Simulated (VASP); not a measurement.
Level of theory: PBEsol GGA, VASP's PBE PAW potentials (set 64) (plane waves; VASP).

VASP ran on this input.

**INCAR**
```
LASPH = .TRUE.   # aspherical one-centre terms
GGA = PS
PREC = Accurate
LCHARG = .FALSE.
LREAL = .FALSE.
NELM = 100
ENCUT = 520   # plane-wave cut-off (eV)
DIPOL = 0.123 0.137 0.151
SYSTEM = BN
LCALCPOL = .TRUE.
EDIFF = 1E-7   # SCF stop (eV)
ALGO = Normal   # blocked Davidson
SIGMA = 0.01   # width (eV)
LWAVE = .FALSE.
ISIF = 2   # forces and stress, cell fixed
ISMEAR = 0
```

**POSCAR**
```
BN
1
    2.5425746344     0.0000000000     0.0000000000
   -1.2712873172     2.2019343036     0.0000000000
    0.0000000000     0.0000000000     4.2054549576
B N
2 2
Direct
  0.6666670000   0.3333330000   0.9997887517
  0.3333330000   0.6666670000   0.4997887517
  0.6666670000   0.3333330000   0.6252112483
  0.3333330000   0.6666670000   0.1252112483
```

**KPOINTS**
```
Automatic mesh
0
Gamma
  11 11 6
0 0 0
```

POTCAR, in this order: B N (PBE.64 set). Program: vasp_std.

The run wrote:

**OSZICAR**
```
       N       E                     dE             d eps       ncg     rms          rms(c)
DAV:   1     0.480708808719E+02    0.48071E+02   -0.87488E+03  1536   0.130E+03
DAV:   2    -0.361277181584E+02   -0.84199E+02   -0.79224E+02  2164   0.273E+02
DAV:   3    -0.385259249546E+02   -0.23982E+01   -0.23879E+01  2028   0.471E+01
DAV:   4    -0.385394235596E+02   -0.13499E-01   -0.13488E-01  1916   0.359E+00
DAV:   5    -0.385395687400E+02   -0.14518E-03   -0.14514E-03  1992   0.354E-01    0.931E+00
DAV:   6    -0.368359553357E+02    0.17036E+01   -0.43560E+00  1896   0.172E+01    0.456E+00
DAV:   7    -0.366682111501E+02    0.16774E+00   -0.22409E-01  1848   0.452E+00    0.266E+00
DAV:   8    -0.366266343484E+02    0.41577E-01   -0.68602E-02  1736   0.231E+00    0.213E-01
DAV:   9    -0.366258218526E+02    0.81250E-03   -0.21161E-03  2016   0.468E-01    0.115E-01
DAV:  10    -0.366258870836E+02   -0.65231E-04   -0.20000E-04  1812   0.139E-01    0.216E-02
DAV:  11    -0.366258857768E+02    0.13068E-05   -0.36753E-05  1948   0.524E-02    0.106E-02
DAV:  12    -0.366258863245E+02   -0.54764E-06   -0.39137E-06  1936   0.196E-02    0.177E-03
DAV:  13    -0.366258863928E+02   -0.68297E-07   -0.11181E-07  1312   0.366E-03
   1 F= -.36625886E+02 E0= -.36625886E+02  d E =-.175341E-13
```

OUTCAR:
```
------------------------ aborting loop because EDIFF is reached ----------------------------------------
  FORCE on cell =-STRESS in cart. coord.  units (eV):
  Direction    XX          YY          ZZ          XY          YZ          ZX
  --------------------------------------------------------------------------------------
  Total       -0.0101144     -0.0101144     -0.0088425      0.0000000      0.0000000      0.0000000
  in kB       -0.6882733     -0.6882734     -0.6017178      0.0000000      0.0000000      0.0000000
  external PRESSURE =      -0.6594215 kB  Pullay stress =       0.0000000 kB
  volume of cell :       23.54
      direct lattice vectors                 reciprocal lattice vectors
     2.542574634  0.000000000  0.000000000     0.393302122  0.227073078  0.000000000
    -1.271287317  2.201934304  0.000000000     0.000000000  0.454146156  0.000000000
     0.000000000  0.000000000  4.205454958     0.000000000  0.000000000  0.237786401
 POSITION                                       TOTAL-FORCE (eV/Angst)
 -----------------------------------------------------------------------------------
      1.27129      0.73398      4.20457         0.000000      0.000000     -0.012529
     -0.00000      1.46796      2.10184        -0.000000      0.000000     -0.012529
      1.27129      0.73398      2.62930         0.000000      0.000000      0.012529
     -0.00000      1.46796      0.52657        -0.000000     -0.000000      0.012529
 -----------------------------------------------------------------------------------
    total drift:                                0.000070     -0.000040      0.000108
  FREE ENERGIE OF THE ION-ELECTRON SYSTEM (eV)
  ---------------------------------------------------
  free  energy   TOTEN  =       -36.6258863928 eV

  energy  without entropy=      -36.6258863928  energy(sigma->0) =      -36.62588639

            Ionic dipole moment: p[ion]=(    -2.21713    -4.82664    11.92181 ) |e| Angst

 Total electronic dipole moment: p[elc]=(     0.00000    -0.00000     0.02238 ) |e| Angst
```
(Selected blocks of OUTCAR.)

The structure comes from a computed database's BN entry (P6_3mc); how it stands against other phases isn't given here. It was relaxed first.
